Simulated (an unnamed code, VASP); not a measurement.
**Ta2Al3: VASP beside the unnamed code**

```
Ta Al
1.0
     4.36251    0.00000    0.00000
    -2.18126    3.77805    0.00000
     0.00000    0.00000    5.48227
Ta Al
2 3
Direct
  0.00000 0.00000 0.43198
  0.00000 0.00000 0.81360
  0.50000 0.00000 0.66387
  0.00000 0.50000 0.66387
  0.50000 0.50000 0.66387
```

Alike in both runs: task relaxation of cell and atoms; functional PBE; k mesh 6 × 6 × 4; occupations gaussian, width 0.1 eV; no spin polarisation.

```csv
,VASP,unnamed code
version,VASP 6.6.1,unnamed code
potentials or method,"VASP PAW PBE potentials, release 64 (Ta_pv, Al)","scalar-relativistic, plane waves, PAW"
plane-wave cutoff (eV),600,420
valence electrons in the cell,31,35
```

|  | VASP | unnamed code | unnamed code less VASP |
| --- | --- | --- | --- |
| gap on the k mesh at the Fermi level, each at its own relaxed structure (eV) | none | none | - |
| relaxed volume (Å³/atom) | 23.98 | 24.56 | +0.579 |
| relaxed cell length with the largest relative difference (Å) | 5.347 | 5.398 | +0.0514 |
| energy change over the relaxation (meV/atom) | -2069 | -2108 | -39.2 |

A gap of «none» marks a metal or a gap that the smearing closes. The two sets of potentials don't hold the same shells in valence.

Caveats: the volume moved by over 15 % (VASP). The runs have no spin-orbit coupling, so splittings on Ta are missing.

Cost of the runs:

|  | VASP | unnamed code |
| --- | --- | --- |
| wall time | not given | 141 s |
| run on | 1 core | 1 thread |
| processor | Intel Xeon Platinum 8259CL (Skylake/Cascade Lake) | Arm Neoverse V1 |
| launch command | `mpirun -np 1 vasp_std > vasp.out` | `dft run input.yaml --threads 1 --pin off --max-ram 2560MiB --backend cpu --events-out ev --progress --plain --runs-dir out` |

Each time is that of a single run on a shared host, so it is rough. The unnamed code's time covers its whole relaxation, of 27 steps. The unnamed code was a development build. These times show the scale of the cost.
